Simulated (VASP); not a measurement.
Data:

```
PbI2
1.0
    2.22963     1.28728     6.86409
   -2.22963     1.28728     6.86409
    0.00000    -2.57455     6.86409
Pb I
1 2
Direct
  0.00000   0.00000   0.00000
  0.75764   0.75764   0.75764
  0.24236   0.24236   0.24236
```

Level of theory: LDA (Ceperley-Alder, Perdew-Zunger), VASP's LDA PAW potentials (set 64) (plane waves; VASP). Numerical set-up: 400 eV cut-off, 11×11×11 Γ-centred mesh, Gaussian smearing of 0.010 eV, potentials Pb_d I.

### Question
Estimate the energy per atom (σ→0).

### Answer

```
Property                       Result
---------------------  --------------
energy per atom (σ→0)  -3.347 eV/atom
```

Total energies compare only between runs with the same potentials, cut-off and functional.

The structure comes from a computed database's PbI2 entry (R-3m); how it stands against other phases isn't given here. It was relaxed first, which changed the volume by -13 %.
